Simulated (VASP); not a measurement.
OSZICAR of a VASP run on BP (zinc blende):

**OSZICAR**
```
       N       E                     dE             d eps       ncg     rms          rms(c)
DAV:   1     0.117884192253E+02    0.11788E+02   -0.44456E+03  2736   0.101E+03
DAV:   2    -0.133383726982E+02   -0.25127E+02   -0.24248E+02  4264   0.118E+02
DAV:   3    -0.136275763378E+02   -0.28920E+00   -0.28920E+00  3304   0.163E+01
DAV:   4    -0.136282772596E+02   -0.70092E-03   -0.70092E-03  4344   0.805E-01
DAV:   5    -0.136282776388E+02   -0.37920E-06   -0.37880E-06  3344   0.158E-02    0.714E+00
DAV:   6    -0.130287761191E+02    0.59950E+00   -0.16197E+00  2968   0.696E+00    0.390E+00
DAV:   7    -0.129396399863E+02    0.89136E-01   -0.25409E-01  4224   0.308E+00    0.129E+00
DAV:   8    -0.129315962840E+02    0.80437E-02   -0.28196E-02  2928   0.116E+00    0.213E-01
DAV:   9    -0.129319037716E+02   -0.30749E-03   -0.50163E-04  4120   0.206E-01    0.119E-01
DAV:  10    -0.129321003829E+02   -0.19661E-03   -0.29002E-04  3120   0.135E-01    0.264E-02
DAV:  11    -0.129321110541E+02   -0.10671E-04   -0.13461E-05  4000   0.322E-02    0.314E-02
DAV:  12    -0.129321118462E+02   -0.79207E-06   -0.32380E-06  2912   0.118E-02    0.622E-03
DAV:  13    -0.129321117978E+02    0.48433E-07   -0.72944E-08  2432   0.238E-03
   1 F= -.12932112E+02 E0= -.12932112E+02  d E =-.129321E+02
       N       E                     dE             d eps       ncg     rms          rms(c)
DAV:   1    -0.129321179918E+02   -0.61456E-05   -0.46379E-03  2984   0.549E-01    0.252E-02
DAV:   2    -0.129321238909E+02   -0.58991E-05   -0.88016E-05  4168   0.912E-02    0.954E-03
DAV:   3    -0.129321227803E+02    0.11106E-05   -0.24801E-06  3184   0.122E-02    0.336E-03
DAV:   4    -0.129321227631E+02    0.17191E-07   -0.60728E-07  3728   0.616E-03
   2 F= -.12932123E+02 E0= -.12932123E+02  d E =-.109653E-04
       N       E                     dE             d eps       ncg     rms          rms(c)
DAV:   1    -0.129321439782E+02   -0.21198E-04   -0.93713E-04  2984   0.247E-01    0.110E-02
DAV:   2    -0.129321451765E+02   -0.11983E-05   -0.17711E-05  4168   0.410E-02    0.421E-03
DAV:   3    -0.129321449650E+02    0.21149E-06   -0.48466E-07  3200   0.539E-03    0.151E-03
DAV:   4    -0.129321449648E+02    0.22374E-09   -0.11429E-07  1832   0.274E-03
   3 F= -.12932145E+02 E0= -.12932145E+02  d E =-.331670E-04
```

### Question
Which electronic solver shows in the log?

### Answer
It is blocked Davidson (ALGO = Normal, or the opening steps of other solvers). The INCAR had ALGO = Normal.

### Question
Can the final energy be trusted as converged?

### Answer
The calculation finished and met its thresholds. It stopped with EDIFF = 1E-7, NELM = 100, NSW = 30 and EDIFFG = -0.01 after 3 ionic steps (PBE GGA, plane waves, VASP's PBE PAW potentials (set 64)).

The compound is BP in the zinc blende structure. This cell was strained or had an atom moved on purpose. Symmetry was kept, so distortions that lower it aren't found.
